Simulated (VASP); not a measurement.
VASP runs on Tc2N (space group P6_3/mmc) share one base input (LDA (Ceperley-Alder, Perdew-Zunger), plane waves, VASP's LDA PAW potentials (set 64)) and change the settings named in each case.

File POSCAR:
```
Tc2N
1
    2.8247000000     0.0000000000     0.0000000000
   -1.4123500000     2.4462620000     0.0000000000
    0.0000000000     0.0000000000     9.6807900000
Tc N
4 2
Direct
  0.3333330000   0.6666670000   0.3924500000
  0.6666670000   0.3333330000   0.6075500000
  0.6666670000   0.3333330000   0.8924500000
  0.3333330000   0.6666670000   0.1075500000
  0.3333330000   0.6666670000   0.7500000000
  0.6666670000   0.3333330000   0.2500000000
```

INCAR:
```
ALGO = Normal
EDIFF = 1E-6
ENCUT = 400
ISIF = 2
ISMEAR = 0
LASPH = T
LCHARG = F
LMAXMIX = 4
LREAL = F
LWAVE = F
NELM = 100
PREC = Accurate
SIGMA = 0.1
SYSTEM = Tc2N
```

### KPOINTS
```
Automatic mesh
0
Gamma
11 11 3
0 0 0
```

POTCAR, in this order: Tc_pv N (LDA.64 set). Program: vasp_std.

| change | E(σ→0) (eV/atom) | pressure (GPa) | largest force (eV/Å) | −TS (eV) |
|---|---|---|---|---|
| base run | -11.1435 | -15.48 | 0.306 | -0.0124 |
| GGA = PS, POTCAR Tc_pv N (PBE.64 set) | -10.6389 | -10.14 | 0.231 | -0.0125 |
| GGA_COMPAT = .FALSE., LNONCOLLINEAR = .TRUE., LSORBIT = .TRUE., MAGMOM = 0.0 0.0 0.0 0.0 0.0 0.0 0.0 0.0 0.0 0.0 0.0 0.0 0.0 0.0 0.0 0.0 0.0 0.0, program vasp_ncl | -11.2072 | -15.31 | 0.308 | -0.0122 |
| KPOINTS 4×4×1 Γ-centred mesh | -11.1122 | -15.32 | 1.110 | -0.0579 |
 Energies of different potentials or functionals have different zeros.  At 400 eV the pressure can carry a Pulay error.

Left out are runs that ran out of time, are held back, or changed the cell or the kind of run, fixed moments of cells without a moment, rows past the twelfth, gaps on odd meshes, pressures of charged cells and columns that move by less than the noise.

The structure comes from a computed database's Tc2N entry (P6_3/mmc); how it stands against other phases isn't given here. The cell was not relaxed at this level, forces remain on its atoms.
